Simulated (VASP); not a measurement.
# Cl in VASP: further runs

The runs below take Cl through single point, molecular dynamics, with PBE+D3(BJ).

All numbers are computed with VASP 6.6.1; they aren't measurements. Logs are shortened: lines on timing, memory, paths and dates and some standing lists are left out, and cuts for length are marked.

**1. The cell of the first run**

The cell holds a disordered packing, 16 atoms: a = 8.143 Å, b = 8.143 Å, c = 8.143 Å, α = 90.00°, β = 90.00°, γ = 90.00°.

**2. Single point, PBE+D3(BJ)**

The input, INCAR:

```
PREC = Accurate
ENCUT = 400
EDIFF = 1E-6
ISMEAR = -1
SIGMA = 0.05
LREAL = F
LASPH = T
NELM = 120
ALGO = Normal
ISIF = 2
LWAVE = F
LCHARG = F
GGA = PE
IVDW = 12
NBANDS = 70
GGA_COMPAT = F
```

The input, KPOINTS:

```
Automatic mesh
0
Gamma
  1 1 1
```

The input, POSCAR:

```
Cl
1.0
    8.1432530000      0.0000000000      0.0000000000
    0.0000000000      8.1432530000      0.0000000000
    0.0000000000      0.0000000000      8.1432530000
Cl
16
Direct
    0.3881986720      0.5107909579     -0.0055874477
    0.6511034350      0.5759614739      0.0136431964
    0.0006140052     -0.0440364557      1.0178978843
    0.0023577801      0.2179227392      1.0228222063
    0.9833171093      0.5623059974      0.9643320673
    0.9199394886      0.6437722124      0.7103917808
    0.4133237663      1.0841736097      0.6624502518
    0.3967456249      0.8166515273      0.6408127072
    0.7588122339      0.7578789459      0.5072542877
    0.8728084465      0.8123903310      0.2859053992
    0.3944738055      0.4893744551      0.6120895421
    0.3916002610      0.5081998558      0.3436464519
    1.0017741067      0.2181683413      0.6637765031
    0.9935832769      0.2617258729      0.4095537741
    0.4372454104      0.0900254481      0.2990696715
    0.4147114182      0.0606145971      0.0425137227
```

Potentials or basis: VASP PAW PBE potentials, release 64 (Cl).

Command:

```
$ cat potpaw_PBE.64/Cl/POTCAR > POTCAR
$ mpirun -np 1 vasp_gam > vasp.out
```

OUTCAR:

```text
PREC = Accurate
   ENCUT = 400
   EDIFF = 1E-6
   ISMEAR = -1
   LREAL = F
   LASPH = T
   NELM = 120
   ISIF = 2
   GGA = PE
   IVDW = 12
 IVDW          = 12

 ion  position               nearest neighbor table
   1  0.388  0.511  0.994-   2 2.21
   2  0.651  0.576  0.014-   1 2.21
   3  0.001  0.956  0.018-   4 2.13
   4  0.002  0.218  0.023-   3 2.13
   5  0.983  0.562  0.964-   6 2.23
   6  0.920  0.644  0.710-   5 2.23   9 2.31
   7  0.413  0.084  0.662-   8 2.19
   8  0.397  0.817  0.641-   7 2.19
   9  0.759  0.758  0.507-  10 2.08   6 2.31
  10  0.873  0.812  0.286-   9 2.08
  11  0.394  0.489  0.612-  12 2.19
  12  0.392  0.508  0.344-  11 2.19
  13  0.002  0.218  0.664-  14 2.10
  14  0.994  0.262  0.410-  13 2.10
  15  0.437  0.090  0.299-  16 2.11
  16  0.415  0.061  0.043-  15 2.11

  LATTYP: Found a simple cubic cell.
 ALAT       =     8.1432530000

  Lattice vectors:

 A1 = (   8.1432530000,   0.0000000000,   0.0000000000)
 A2 = (   0.0000000000,   8.1432530000,   0.0000000000)
 A3 = (   0.0000000000,   0.0000000000,   8.1432530000)

Analysis of symmetry for initial positions (statically):
=====================================================================
 Subroutine PRICEL returns:
 Original cell was already a primitive cell.

 Routine SETGRP: Setting up the symmetry group for a
 simple cubic supercell.

 Subroutine GETGRP returns: Found  1 space group operations
 (whereof  1 operations were pure point group operations)
 out of a pool of 48 trial point group operations.

The static configuration has the point symmetry C_1 .

Analysis of symmetry for dynamics (positions and initial velocities):
=====================================================================
 Subroutine PRICEL returns:
 Original cell was already a primitive cell.

 Routine SETGRP: Setting up the symmetry group for a
 simple cubic supercell.

 Subroutine GETGRP returns: Found  1 space group operations
 (whereof  1 operations were pure point group operations)
 out of a pool of 48 trial point group operations.

The dynamic configuration has the point symmetry C_1 .

 Subroutine INISYM returns: Found  1 space group operations
 (whereof  1 operations are pure point group operations),
 and found     1 'primitive' translations

----------------------------------------------------------------------------------------

                                     Primitive cell

  volume of cell :     540.0000

  direct lattice vectors                    reciprocal lattice vectors
     8.143253000  0.000000000  0.000000000     0.122801048  0.000000000  0.000000000
     0.000000000  8.143253000  0.000000000     0.000000000  0.122801048  0.000000000
     0.000000000  0.000000000  8.143253000     0.000000000  0.000000000  0.122801048

  length of vectors
     8.143253000  8.143253000  8.143253000     0.122801048  0.122801048  0.122801048

  position of ions in fractional coordinates (direct lattice)
     0.388198672  0.510790958  0.994412552
     0.651103435  0.575961474  0.013643196
     0.000614005  0.955963544  0.017897884
     0.002357780  0.217922739  0.022822206
     0.983317109  0.562305997  0.964332067
     0.919939489  0.643772212  0.710391781
     0.413323766  0.084173610  0.662450252
     0.396745625  0.816651527  0.640812707
     0.758812234  0.757878946  0.507254288
     0.872808447  0.812390331  0.285905399
     0.394473805  0.489374455  0.612089542
     0.391600261  0.508199856  0.343646452
     0.001774107  0.218168341  0.663776503
     0.993583277  0.261725873  0.409553774
     0.437245410  0.090025448  0.299069671
     0.414711418  0.060614597  0.042513723

  ion indices of the primitive-cell ions
   primitive index   ion index
                 1           1
                 2           2
                 3           3
                 4           4
                 5           5
                 6           6
                 7           7
                 8           8
                 9           9
                10          10
                11          11
                12          12
                13          13
                14          14
                15          15
                16          16

----------------------------------------------------------------------------------------

 KPOINTS: Automatic mesh

Automatic generation of k-mesh.
 Grid dimensions read from file:
 generate k-points for:    1    1    1

 Generating k-lattice:

  Cartesian coordinates                     Fractional coordinates (reciprocal lattice)
     0.122801048  0.000000000  0.000000000     1.000000000  0.000000000  0.000000000
     0.000000000  0.122801048  0.000000000     0.000000000  1.000000000  0.000000000
     0.000000000  0.000000000  0.122801048     0.000000000  0.000000000  1.000000000

  Length of vectors
     0.122801048  0.122801048  0.122801048

  Shift w.r.t. Gamma in fractional coordinates (k-lattice)
     0.000000000  0.000000000  0.000000000

 Subroutine IBZKPT returns following result:
 ===========================================

 Found      1 irreducible k-points:

 Following reciprocal coordinates:
            Coordinates               Weight
  0.000000  0.000000  0.000000      1.000000
   k-points           NKPTS =      1   k-points in BZ     NKDIM =      1   number of bands    NBANDS=     70
   number of dos      NEDOS =    301   number of ions     NIONS =     16
   total plane-waves  NPLWV = 157464
   dimension x,y,z NGX =    54 NGY =   54 NGZ =   54
   dimension x,y,z NGXF=   108 NGYF=  108 NGZF=  108
   ions per type =              16
   NGX,Y,Z   is equivalent  to a cutoff of  11.02, 11.02, 11.02 a.u.
   NGXF,Y,Z  is equivalent  to a cutoff of  22.05, 22.05, 22.05 a.u.
 SYSTEM =  unknown system
   PREC   = accura    normal or accurate (medium, high low for compatibility)
   ISTART =      0    job   : 0-new  1-cont  2-samecut
   ICHARG =      2    charge: 1-file 2-atom 10-const
   ISPIN  =      1    spin polarized calculation?
   LNONCOLLINEAR =      F non collinear calculations
   LSORBIT =      F    spin-orbit coupling
   LASPH  =      T    aspherical Exc in radial PAW
   ENCUT  =  400.0 eV  29.40 Ry    5.42 a.u.  13.28 13.28 13.28*2*pi/ulx,y,z
   NELM   =    120;   NELMIN=  2; NELMDL= -5     # of ELM steps
   EDIFF  = 0.1E-05   stopping-criterion for ELM
   LREAL  =      F    real-space projection
   EDIFFG = 0.1E-04   stopping-criterion for IOM
   NSW    =      0    number of steps for IOM
   IBRION =     -1    ionic relax: 0-MD 1-quasi-New 2-CG
   NFREE  =      0    steps in history (QN), initial steepest desc. (CG)
   ISIF   =      2    stress and relaxation
   ISYM   =      2    0-nonsym 1-usesym 2-fastsym
   POTIM  = 0.5000    time-step for ionic-motion
   TEBEG  =    0.0;   TEEND  =   0.0 temperature during run
   PSTRESS=    0.0 pullay stress
   NELECT =     112.0000    total number of electrons
   NUPDOWN=      -1.0000    fix difference up-down
   EMIN   =  10.00;   EMAX   =-10.00  energy-range for DOS
   EFERMI =   0.00;   METHOD = LEGACY
   ISMEAR =    -1;   SIGMA  =   0.05  broadening in eV -4-tet -1-fermi 0-gaus
   EFERMI_NEDOS =   21; number of points for ismear=-14 and -15
   IALGO  =     38    algorithm
   IMIX   =      4    mixing-type and parameters
     AMIX     =   0.40;   BMIX     =  1.00
     AMIX_MAG =   1.60;   BMIX_MAG =  1.00
  volume/ion in A,a.u.               =      33.75       227.76
  Fermi-wavevector in a.u.,A,eV,Ry     =   0.969058  1.831253 12.776858  0.939073
  Thomas-Fermi vector in A             =   2.099079
   LORBIT       =      0    0 simple, 1 ext, 2 COOP (PROOUT), +10 PAW based schemes
   GGA     = PE    functional components
   LHFCALC =     F    Hartree Fock is set to
   AEXX    =    0.0000 exact exchange contribution
   IVDW    =    12    specifies the selected vdW correction
   LEPSILON=     F    determine dielectric tensor
   LRPA    =     F    only Hartree local field effects (RPA)
 non-spin polarized calculation
  energy-cutoff  :      400.00
  volume of cell :      540.00
 maximum number of plane-waves:      4898
 NGX is ok and might be reduce to    54
   NGX = 27   NGY = 27   NGZ = 27

 number of electron     112.0000001 magnetization

 Free energy of the ion-electron system (eV)
  ---------------------------------------------------
  ext. energy  EPLUGINS =         0.00000000
  ---------------------------------------------------
  free energy    TOTEN  =       -30.23326620 eV

  energy without entropy =      -30.23325659  energy(sigma->0) =      -30.23326140

 E-fermi :  -0.5791     XC(G=0):  -6.9935

 val. band max:       -1.2238638846   @ k =   0.0000   0.0000   0.0000
 cond. band min:       0.0531102687   @ k =   0.0000   0.0000   0.0000
 fundamental gap:      1.2769741533
 Fermi energy:        -0.5790544586

 k-point     1 :       0.0000    0.0000    0.0000
  band No.  band energies     occupation
      1     -18.6029      2.00000
      2     -17.7993      2.00000
      3     -17.4832      2.00000
      4     -17.3392      2.00000
      5     -17.0457      2.00000
      6     -16.9028      2.00000
      7     -16.8081      2.00000
      8     -16.5346      2.00000
      9     -15.5943      2.00000
     10     -14.8689      2.00000
     11     -14.6161      2.00000
     12     -14.4927      2.00000
     13     -14.2021      2.00000
     14     -14.0978      2.00000
     15     -13.6429      2.00000
     16     -13.3846      2.00000
     17      -7.9743      2.00000
     18      -6.7486      2.00000
     19      -6.5572      2.00000
     20      -6.3688      2.00000
     21      -6.2613      2.00000
     22      -5.9830      2.00000
     23      -5.8202      2.00000
     24      -5.4876      2.00000
     25      -5.2167      2.00000
     26      -4.9424      2.00000
     27      -4.9054      2.00000
     28      -4.7554      2.00000
     29      -4.6782      2.00000
     30      -4.5516      2.00000
     31      -4.4382      2.00000
     32      -4.3690      2.00000
     33      -4.2296      2.00000
     34      -4.0494      2.00000
     35      -4.0385      2.00000
     36      -3.9075      2.00000
     37      -3.6174      2.00000
     38      -3.5881      2.00000
     39      -3.4024      2.00000
     40      -3.3516      2.00000
     41      -3.2025      2.00000
     42      -3.0227      2.00000
     43      -2.9236      2.00000
     44      -2.6607      2.00000
     45      -2.6115      2.00000
     46      -2.5465      2.00000
     47      -2.4067      2.00000
     48      -2.2974      2.00000
     49      -2.2345      2.00000
     50      -2.1020      2.00000
     51      -2.0434      2.00000
     52      -2.0022      2.00000
     53      -1.5748      2.00000
     54      -1.5089      2.00000
     55      -1.2744      2.00000
     56      -1.2239      1.99999
     57       0.0531      0.00001
     58       0.2055      0.00000
     59       0.2627      0.00000
     60       0.5378      0.00000
     61       0.8795      0.00000
     62       1.0016      0.00000
     63       1.4544      0.00000
     64       1.7462      0.00000
     65       4.6439      0.00000
     66       6.2127      0.00000
     67       6.4592      0.00000
     68       6.7805      0.00000
 [bands above 68 left out]

------------------------ aborting loop because EDIFF is reached ----------------------------------------

 Edisp (eV)   -1.98668

 E8    (eV) :    -0.6522

  FORCE on cell =-STRESS in cart. coord.  units (eV):
  Direction    XX          YY          ZZ          XY          YZ          ZX
  --------------------------------------------------------------------------------------
  -------------------------------------------------------------------------------------
  Total      -4.61276    -9.55229   -14.68986    -0.26938     0.04261    -0.78004
  in kB     -13.68603   -28.34161   -43.58474    -0.79924     0.12642    -2.31437
  external pressure =      -28.54 kB  Pullay stress =        0.00 kB

 VOLUME and BASIS-vectors are now :
 -----------------------------------------------------------------------------
  energy-cutoff  :      400.00
  volume of cell :      540.00
      direct lattice vectors                 reciprocal lattice vectors
     8.143253000  0.000000000  0.000000000     0.122801048  0.000000000  0.000000000
     0.000000000  8.143253000  0.000000000     0.000000000  0.122801048  0.000000000
     0.000000000  0.000000000  8.143253000     0.000000000  0.000000000  0.122801048

 POSITION                                       TOTAL-FORCE (eV/Angst)
 -----------------------------------------------------------------------------------
      3.16120      4.15950      8.09775         0.823386      0.626875      0.162464
      5.30210      4.69020      0.11110        -0.908358     -0.728847     -0.367315
      0.00500      7.78465      0.14575         0.076256      0.231222     -0.139055
      0.01920      1.77460      0.18585        -0.262617     -0.457864     -0.202201
      8.00740      4.57900      7.85280         0.559147      0.211897      0.556295
      7.49130      5.24240      5.78490        -0.447021     -0.014130      0.117385
      3.36580      0.68545      5.39450         0.033578     -0.588260     -0.259445
      3.23080      6.65020      5.21830        -0.003926      0.654825      0.277206
      6.17920      6.17160      4.13070         0.458663     -0.049097     -0.531940
      7.10750      6.61550      2.32820        -0.216598      0.279885      0.406979
      3.21230      3.98510      4.98440         0.019589      0.134826     -0.412742
      3.18890      4.13840      2.79840        -0.170598     -0.138430      0.557965
      0.01445      1.77660      5.40530        -0.155046      0.308159     -0.561485
      8.09100      2.13130      3.33510         0.048586     -0.377225      0.455516
      3.56060      0.73310      2.43540        -0.186161     -0.322632     -0.393846
      3.37710      0.49360      0.34620         0.331120      0.228795      0.334221
 -----------------------------------------------------------------------------------
    total drift:                                0.000721     -0.000289     -0.000016

  FREE ENERGIE OF THE ION-ELECTRON SYSTEM (eV)
  ---------------------------------------------------
  free  energy   TOTEN  =       -32.2199466338 eV

  energy  without entropy=      -32.2199370177  energy(sigma->0) =      -32.21994183
```

Wall time 51 s (1 thread of Intel Xeon 6975P-C, shared host); peak memory 0.34 GiB.

What came out:

| Quantity | Value |
| --- | --- |
| Free energy | -32.2199 eV |
| Pressure | -2.9 GPa |
| Largest force | 1.221 eV/Å |
| Dispersion energy per atom | -0.124 eV |

Forces in eV/Å, atoms in the order of the input:
```
Cl   0.823  0.627  0.162
Cl  -0.908 -0.729 -0.367
Cl   0.076  0.231 -0.139
Cl  -0.263 -0.458 -0.202
Cl   0.559  0.212  0.556
Cl  -0.447 -0.014  0.117
Cl   0.034 -0.588 -0.259
Cl  -0.004  0.655  0.277
Cl   0.459 -0.049 -0.532
Cl  -0.217  0.280  0.407
Cl   0.020  0.135 -0.413
Cl  -0.171 -0.138  0.558
Cl  -0.155  0.308 -0.561
Cl   0.049 -0.377  0.456
Cl  -0.186 -0.323 -0.394
Cl   0.331  0.229  0.334
```

Stress tensor (GPa, compression positive):
```
-1.37 -0.08 -0.23
-0.08 -2.83  0.01
-0.23  0.01 -4.36
```

Caveat: the k points lie up to 0.77 Å⁻¹ apart; the atoms stand as in a frame of molecular dynamics.

**3. Single point, PBE+D3(BJ)**

The input, INCAR:

```
SYSTEM = Cl
PREC = Accurate
ENCUT = 400
EDIFF = 1E-6
ISMEAR = -1
SIGMA = 0.05
LREAL = .False.
LASPH = .True.
NELM = 120
ALGO = Normal
ISIF = 2
LWAVE = .False.
LCHARG = .False.
GGA = PE
IVDW = 12
NBANDS = 70
GGA_COMPAT = .False.
```

The input, KPOINTS:

```
regular mesh
0
Gamma
  1 1 1
  0 0 0
```

The input, POSCAR:

```
Cl
1.0
    8.1432530000      0.0000000000      0.0000000000
    0.0000000000      8.1432530000      0.0000000000
    0.0000000000      0.0000000000      8.1432530000
Cl
16
Direct
    0.3824761431      0.5247534370     -0.0020016571
    0.6398548590      0.5513398638      0.0096398822
   -0.0172658273     -0.0208024975      1.0342672640
    0.0188008404      0.2401374488      1.0135752874
    0.9937429182      0.5851961127      1.0139559707
    0.9338282870      0.6419301967      0.7482022234
    0.4364717638      1.0750372118      0.5941974295
    0.4126729208      0.8240687106      0.6242100055
    0.8086326189      0.6929908723      0.4950847039
    0.8847078680      0.8432625144      0.2963557684
    0.3795043578      0.4893376148      0.6118316599
    0.3303225382      0.5167222485      0.3502654283
    1.0045739706      0.2331377890      0.6532156130
    0.9760841276      0.2691062159      0.4086941668
    0.4517482141      0.0874711863      0.2194823125
    0.4573602220      0.0920271051     -0.0402050630
```

Potentials or basis: VASP PAW PBE potentials, release 64 (Cl).

Command:

```
$ cat potpaw_PBE.64/Cl/POTCAR > POTCAR
$ mpirun -np 1 vasp_gam > vasp.out
```

Run time: 57 s. Hardware: 1 thread of Intel Xeon 6975P-C, shared host; peak memory 0.34 GiB.

The run converged. Its results:

- Free energy: -32.3361 eV
- Pressure: -2.4 GPa
- Largest force: 0.931 eV/Å
- Dispersion energy per atom: -0.124 eV

Forces on the atoms (eV/Å):
```
Cl   0.265  0.281 -0.037
Cl  -0.542 -0.117  0.212
Cl   0.369  0.201 -0.339
Cl  -0.596 -0.440  0.355
Cl   0.158 -0.193 -0.624
Cl   0.241  0.254 -0.003
Cl  -0.005  0.372  0.145
Cl  -0.096 -0.106 -0.131
Cl  -0.216  0.073 -0.265
Cl   0.028 -0.013  0.842
Cl  -0.223  0.126 -0.679
Cl   0.656 -0.171  0.638
Cl  -0.071 -0.004  0.218
Cl   0.073 -0.161 -0.360
Cl  -0.001 -0.069 -0.331
Cl  -0.041 -0.033  0.359
```

Stress tensor (GPa, compression positive):
```
-1.46  0.06 -0.29
 0.06 -1.93  0.54
-0.29  0.54 -3.89
```

Levels at points of the mesh, in eV from the Fermi level:
```
           k point  band 54  band 55  band 56  band 57  band 58  band 59
(0.00, 0.00, 0.00)    -0.61    -0.51    -0.49     0.46     1.08     1.36
```

Caveat: the k points lie up to 0.77 Å⁻¹ apart; the atoms stand as in a frame of molecular dynamics.

[end of part 1 of 2]
